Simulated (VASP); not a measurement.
# EuSb (F-43m) in VASP: a series of runs

The runs below take EuSb through single point, with PBEsol.

Program: VASP 6.6.1. These are calculated values, not measurements. Logs are shortened: lines on timing, memory, paths and dates and some standing lists are left out, and cuts for length are marked.

### 1 Starting point

The structure is cubic, space group F-43m (No. 216). Conventional cell: a = 6.832 Å, b = 6.832 Å, c = 6.832 Å, α = 90.00°, β = 90.00°, γ = 90.00°. Eu (site symmetry -43m) has 4 Sb at 2.96 Å as nearest neighbours. Sb (site symmetry -43m) has 4 Eu at 2.96 Å as nearest neighbours.

The cell comes from a database or a generator and needn't be the stable form of this composition.

### 2 Single point, PBEsol, collinear spin, typed start

File INCAR:

```
PREC = Accurate ; ENCUT = 520
EDIFF = 1E-7 ; ISMEAR = 0
SIGMA = 0.05 ; LREAL = False
LASPH = True ; NELM = 150
ALGO = Normal ; ISIF = 2
LWAVE = False ; LCHARG = True
ISPIN = 2 ; MAGMOM = 6 0
LORBIT = 11 ; LMAXMIX = 6
GGA = PS ; LELF = True
LVHAR = True ; NBANDS = 22
```

File KPOINTS:

```
Automatic mesh
0
Gamma
  8 8 8
```

File POSCAR:

```
EuSb
1.0
    0.0000000000      3.4158120386      3.4158120386
    3.4158120386      0.0000000000      3.4158120386
    3.4158120386      3.4158120386      0.0000000000
Eu Sb
1 1
Direct
    0.0000000000      0.0000000000      0.0000000000
    0.2500000000      0.2500000000      0.2500000000
```

Potentials or basis: VASP PAW PBE potentials, release 64 (Eu, Sb).

On the command line:

```bash
$ cat potpaw_PBE.64/Eu/POTCAR potpaw_PBE.64/Sb/POTCAR > POTCAR
$ mpirun -np 1 vasp_std > vasp.out
```

OUTCAR:

```text
PREC = Accurate
   ENCUT = 520
   EDIFF = 1E-7
   ISMEAR = 0
   LREAL = False
   LASPH = True
   NELM = 150
   ISIF = 2
   ISPIN = 2
   LORBIT = 11
   GGA = PS

 ion  position               nearest neighbor table
   1  0.000  0.000  0.000-   2 2.96   2 2.96   2 2.96   2 2.96
   2  0.250  0.250  0.250-   1 2.96   1 2.96   1 2.96   1 2.96

  LATTYP: Found a face centered cubic cell.
 ALAT       =     6.8316240772

  Lattice vectors:

 A1 = (   0.0000000000,   3.4158120386,   3.4158120386)
 A2 = (   3.4158120386,   0.0000000000,   3.4158120386)
 A3 = (   3.4158120386,   3.4158120386,   0.0000000000)

Analysis of symmetry for initial positions (statically):
=====================================================================
 Subroutine PRICEL returns:
 Original cell was already a primitive cell.

 Routine SETGRP: Setting up the symmetry group for a
 face centered cubic supercell.

 Subroutine GETGRP returns: Found 24 space group operations
 (whereof 24 operations were pure point group operations)
 out of a pool of 48 trial point group operations.

The static configuration has the point symmetry T_d .

Analysis of symmetry for dynamics (positions and initial velocities):
=====================================================================
 Subroutine PRICEL returns:
 Original cell was already a primitive cell.

 Routine SETGRP: Setting up the symmetry group for a
 face centered cubic supercell.

 Subroutine GETGRP returns: Found 24 space group operations
 (whereof 24 operations were pure point group operations)
 out of a pool of 48 trial point group operations.

The dynamic configuration has the point symmetry T_d .

Analysis of structural, dynamic, and magnetic symmetry:
=====================================================================
 Subroutine PRICEL returns:
 Original cell was already a primitive cell.

 Routine SETGRP: Setting up the symmetry group for a
 face centered cubic supercell.

 Subroutine GETGRP returns: Found 24 space group operations
 (whereof 24 operations were pure point group operations)
 out of a pool of 48 trial point group operations.

The overall configuration has the point symmetry T_d .

 Subroutine INISYM returns: Found 24 space group operations
 (whereof 24 operations are pure point group operations),
 and found     1 'primitive' translations

----------------------------------------------------------------------------------------

                                     Primitive cell

  volume of cell :      79.7098

  direct lattice vectors                    reciprocal lattice vectors
     0.000000000  3.415812039  3.415812039    -0.146378078  0.146378078  0.146378078
     3.415812039  0.000000000  3.415812039     0.146378078 -0.146378078  0.146378078
     3.415812039  3.415812039  0.000000000     0.146378078  0.146378078 -0.146378078

  length of vectors
     4.830687712  4.830687712  4.830687712     0.253534268  0.253534268  0.253534268

  position of ions in fractional coordinates (direct lattice)
     0.000000000  0.000000000  0.000000000
     0.250000000  0.250000000  0.250000000

  ion indices of the primitive-cell ions
   primitive index   ion index
                 1           1
                 2           2

----------------------------------------------------------------------------------------

 KPOINTS: Automatic mesh

Automatic generation of k-mesh.
 Grid dimensions read from file:
 generate k-points for:    8    8    8

 Generating k-lattice:

  Cartesian coordinates                     Fractional coordinates (reciprocal lattice)
    -0.018297260  0.018297260  0.018297260     0.125000000  0.000000000  0.000000000
     0.018297260 -0.018297260  0.018297260     0.000000000  0.125000000  0.000000000
     0.018297260  0.018297260 -0.018297260     0.000000000  0.000000000  0.125000000

  Length of vectors
     0.031691783  0.031691783  0.031691783

  Shift w.r.t. Gamma in fractional coordinates (k-lattice)
     0.000000000  0.000000000  0.000000000

 Subroutine IBZKPT returns following result:
 ===========================================

 Found     29 irreducible k-points:

 Following reciprocal coordinates:
            Coordinates               Weight
  0.000000  0.000000  0.000000      1.000000
  0.125000  0.000000  0.000000      8.000000
  0.250000  0.000000  0.000000      8.000000
  0.375000  0.000000  0.000000      8.000000
  0.500000  0.000000  0.000000      4.000000
  0.125000  0.125000  0.000000      6.000000
[... 16 lines left out ...]
  0.500000  0.250000  0.125000     48.000000
 -0.375000  0.250000  0.125000     24.000000
 [... further k-points ...]
   k-points           NKPTS =     29   k-points in BZ     NKDIM =     29   number of bands    NBANDS=     22
   number of dos      NEDOS =    301   number of ions     NIONS =      2
   total plane-waves  NPLWV =  46656
   dimension x,y,z NGX =    36 NGY =   36 NGZ =   36
   dimension x,y,z NGXF=    72 NGYF=   72 NGZF=   72
   ions per type =               1   1
   NGX,Y,Z   is equivalent  to a cutoff of  12.39, 12.39, 12.39 a.u.
   NGXF,Y,Z  is equivalent  to a cutoff of  24.78, 24.78, 24.78 a.u.
 SYSTEM =  unknown system
   PREC   = accura    normal or accurate (medium, high low for compatibility)
   ISTART =      0    job   : 0-new  1-cont  2-samecut
   ICHARG =      2    charge: 1-file 2-atom 10-const
   ISPIN  =      2    spin polarized calculation?
   LNONCOLLINEAR =      F non collinear calculations
   LSORBIT =      F    spin-orbit coupling
   LASPH  =      T    aspherical Exc in radial PAW
   ENCUT  =  520.0 eV  38.22 Ry    6.18 a.u.   8.98  8.98  8.98*2*pi/ulx,y,z
   NELM   =    150;   NELMIN=  2; NELMDL= -5     # of ELM steps
   EDIFF  = 0.1E-06   stopping-criterion for ELM
   LREAL  =      F    real-space projection
   EDIFFG = 0.1E-05   stopping-criterion for IOM
   NSW    =      0    number of steps for IOM
   IBRION =     -1    ionic relax: 0-MD 1-quasi-New 2-CG
   NFREE  =      0    steps in history (QN), initial steepest desc. (CG)
   ISIF   =      2    stress and relaxation
   ISYM   =      2    0-nonsym 1-usesym 2-fastsym
   POTIM  = 0.5000    time-step for ionic-motion
   TEBEG  =    0.0;   TEEND  =   0.0 temperature during run
   PSTRESS=    0.0 pullay stress
   NELECT =      22.0000    total number of electrons
   NUPDOWN=      -1.0000    fix difference up-down
   EMIN   =  10.00;   EMAX   =-10.00  energy-range for DOS
   EFERMI =   0.00;   METHOD = LEGACY
   ISMEAR =     0;   SIGMA  =   0.05  broadening in eV -4-tet -1-fermi 0-gaus
   EFERMI_NEDOS =   21; number of points for ismear=-14 and -15
   IALGO  =     38    algorithm
   IMIX   =      4    mixing-type and parameters
     AMIX     =   0.40;   BMIX     =  1.00
     AMIX_MAG =   1.60;   BMIX_MAG =  1.00
  volume/ion in A,a.u.               =      39.85       268.95
  Fermi-wavevector in a.u.,A,eV,Ry     =   1.065888  2.014237 15.457827  1.136118
  Thomas-Fermi vector in A             =   2.201455
   LORBIT       =     11    0 simple, 1 ext, 2 COOP (PROOUT), +10 PAW based schemes
   GGA     = PS    functional components
   LHFCALC =     F    Hartree Fock is set to
   AEXX    =    0.0000 exact exchange contribution
   IVDW    =     0    specifies the selected vdW correction
   LEPSILON=     F    determine dielectric tensor
   LRPA    =     F    only Hartree local field effects (RPA)
 spin polarized calculation
 Gauss-broadening in eV      SIGMA  =   0.05
  energy-cutoff  :      520.00
  volume of cell :       79.71
 maximum number of plane-waves:      2180
   NGX = 17   NGY = 17   NGZ = 17

 number of electron      22.0000000 magnetization       6.0622222

 Free energy of the ion-electron system (eV)
  ---------------------------------------------------
  ext. energy  EPLUGINS =         0.00000000
  ---------------------------------------------------
  free energy    TOTEN  =       -16.68498104 eV

  energy without entropy =      -16.67865304  energy(sigma->0) =      -16.68181704

 E-fermi :   1.9720     XC(G=0):  -8.5603

 val. band max:        1.9589724732   @ k =  -0.2500   0.5000   0.2500
 cond. band min:       1.9752904779   @ k =   0.3750   0.1250   0.0000
 fundamental gap:      0.0163180047
 Fermi energy:         1.9719820121

 spin component 1

 k-point     1 :       0.0000    0.0000    0.0000
  band No.  band energies     occupation
      1     -39.0604      1.00000
      2     -17.7304      1.00000
      3     -17.7304      1.00000
      4     -17.7304      1.00000
      5      -6.2527      1.00000
      6       1.1010      1.00000
[... 14 lines left out ...]
     21       8.6780      0.00000
     22      10.3198      0.00000
[... 552 lines left out ...]
  band No.  band energies     occupation
      1     -39.0576      1.00000
      2     -17.8129      1.00000
      3     -17.7618      1.00000
      4     -17.7490      1.00000
      5      -5.4951      1.00000
      6       0.4516      1.00000
[... 14 lines left out ...]
     21       8.0733      0.00000
     22      10.6764      0.00000

 [... further k-points ...]

 spin component 2

 k-point     1 :       0.0000    0.0000    0.0000
  band No.  band energies     occupation
      1     -36.1426      1.00000
      2     -15.6453      1.00000
      3     -15.6453      1.00000
      4     -15.6453      1.00000
      5      -6.4520      1.00000
      6       1.2588      1.00000
[... 14 lines left out ...]
     21       9.0257      0.00000
     22      10.8506      0.00000
[... 552 lines left out ...]
  band No.  band energies     occupation
      1     -36.1383      1.00000
      2     -15.7774      1.00000
      3     -15.6925      1.00000
      4     -15.6731      1.00000
      5      -5.6625      1.00000
      6       0.4904      1.00000
[... 14 lines left out ...]
     21       8.5045      0.00000
     22      10.9580      0.00000

 [... further k-points ...]

------------------------ aborting loop because EDIFF is reached ----------------------------------------

  FORCE on cell =-STRESS in cart. coord.  units (eV):
  Direction    XX          YY          ZZ          XY          YZ          ZX
  --------------------------------------------------------------------------------------
  -------------------------------------------------------------------------------------
  Total        1.9521077      1.9521077      1.9521077      0.0000000      0.0000000      0.0000000
  in kB       39.2376028     39.2376028     39.2376028      0.0000000      0.0000000      0.0000000
  external PRESSURE =      39.2376028 kB  Pullay stress =       0.0000000 kB

 VOLUME and BASIS-vectors are now :
 -----------------------------------------------------------------------------
  energy-cutoff  :      520.00
  volume of cell :       79.71
      direct lattice vectors                 reciprocal lattice vectors
     0.000000000  3.415812039  3.415812039    -0.146378078  0.146378078  0.146378078
     3.415812039  0.000000000  3.415812039     0.146378078 -0.146378078  0.146378078
     3.415812039  3.415812039  0.000000000     0.146378078  0.146378078 -0.146378078

 POSITION                                       TOTAL-FORCE (eV/Angst)
 -----------------------------------------------------------------------------------
      0.00000      0.00000      0.00000        -0.000000     -0.000000     -0.000000
      1.70791      1.70791      1.70791         0.000000      0.000000      0.000000
 -----------------------------------------------------------------------------------
    total drift:                                0.000000      0.000000      0.000000

  FREE ENERGIE OF THE ION-ELECTRON SYSTEM (eV)
  ---------------------------------------------------
  free  energy   TOTEN  =       -16.6849810401 eV

  energy  without entropy=      -16.6786530362  energy(sigma->0) =      -16.68181704

 total charge

# of ion       s       p       d       f       tot
--------------------------------------------------
    1        2.059   5.696   0.452   6.475  14.683
    2        1.150   1.440   0.007   0.000   2.597
--------------------------------------------------
tot          3.210   7.136   0.458   6.475  17.279

 magnetization (x)

# of ion       s       p       d       f       tot
--------------------------------------------------
    1       -0.004  -0.114   0.028   6.427   6.336
    2       -0.008  -0.215   0.002   0.000  -0.221
--------------------------------------------------
tot         -0.013  -0.329   0.030   6.427   6.115
```

Wall time 2.6 min (1 thread of Intel Xeon Platinum 8488C (Sapphire Rapids), shared host); peak memory 0.3 GiB.

Results:

| Property | Result |
| --- | --- |
| Free energy | -16.6850 eV |
| Pressure | 3.9 GPa |
| Band gap on the k mesh | none (metal or under the smearing width) |
| Net moment | 6.06 μB per cell |
| Site moments | Eu +6.34; Sb -0.22 μB |
| Valence electrons inside the program's atomic spheres | Eu 14.68; Sb 2.60 |

Caveat: the PAW data sets were made with another functional, which shifts forces and pressure a little; spin-orbit coupling is left out, which moves the levels of the heavy elements; a cell with one magnetic atom can't hold antiferromagnetic order, which such compounds often take; without U or exact exchange the f levels are misplaced, which can close gaps and shift moments and volumes. The state reached can hang on the start; a lower one may exist.

### 3 Single point, PBEsol, collinear spin, typed start

This run uses another cell than the first one, of 44.22 Å³/atom, 1.110 times its volume.

File INCAR:

```
SYSTEM = EuSb
  PREC = Accurate
  ENCUT = 520
  EDIFF = 1E-6
  ISMEAR = 0
  SIGMA = 0.05
  LREAL = .False.
  LASPH = .True.
  NELM = 150
  ALGO = Normal
  ISIF = 2
  LWAVE = .False.
  LCHARG = .False.
  ISPIN = 2
  MAGMOM = 7.19 0
  LORBIT = 11
  LMAXMIX = 6
  GGA = PS
  NBANDS = 22
```

File KPOINTS:

```
regular mesh
0
Gamma
  8 8 8
  0 0 0
```

File POSCAR:

```
EuSb
1.0
    0.0000000000      3.5362350962      3.5362350962
    3.5362350962      0.0000000000      3.5362350962
    3.5362350962      3.5362350962      0.0000000000
Eu Sb
1 1
Direct
    0.0000000000      0.0000000000      0.0000000000
    0.2500000000      0.2500000000      0.2500000000
```

Potentials or basis: VASP PAW PBE potentials, release 64 (Eu, Sb).

On the command line:

```bash
$ cat potpaw_PBE.64/Eu/POTCAR potpaw_PBE.64/Sb/POTCAR > POTCAR
$ mpirun -np 1 vasp_std > vasp.out
```

Wall time 3.5 min (1 thread of Intel Xeon Platinum 8488C (Sapphire Rapids), shared host); peak memory 0.35 GiB.

The run converged. Its results:

| Property | Result |
| --- | --- |
| Free energy | -16.7991 eV |
| Pressure | 0.5 GPa |
| Band gap on the k mesh | none (metal or under the smearing width) |
| Net moment | 6.00 μB per cell |
| Site moments | Eu +6.37; Sb -0.25 μB |
| Valence electrons inside the program's atomic spheres | Eu 14.63; Sb 2.55 |

Levels at points of the mesh, in eV from the Fermi level:
Spin up:
```
           k point  band 11  band 12  band 13  band 14  band 15  band 16  band 17  band 18
(0.00, 0.00, 0.00)    -0.29    -0.29    -0.13    -0.13    -0.13     2.55     3.09     3.09
(0.50, 0.00, 0.00)    -0.32    -0.32    -0.29     0.00     0.00     3.06     3.38     3.38
(0.50, 0.50, 0.00)    -0.32    -0.31    -0.31     0.31     0.31     1.56     2.88     3.83
```
Spin down:
```
           k point  band 5  band 6  band 7  band 8  band 9  band 10  band 11  band 12
(0.00, 0.00, 0.00)   -8.23   -0.61   -0.61   -0.61    2.34     3.64     3.64     4.18
(0.50, 0.00, 0.00)   -7.71   -1.60   -0.38   -0.38    3.34     3.75     3.75     3.77
(0.50, 0.50, 0.00)   -7.52   -1.88   -0.07   -0.07    1.85     3.16     4.13     4.13
```

Caveat: the PAW data sets were made with another functional, which shifts forces and pressure a little; spin-orbit coupling is left out, which moves the levels of the heavy elements; a cell with one magnetic atom can't hold antiferromagnetic order, which such compounds often take; without U or exact exchange the f levels are misplaced, which can close gaps and shift moments and volumes.
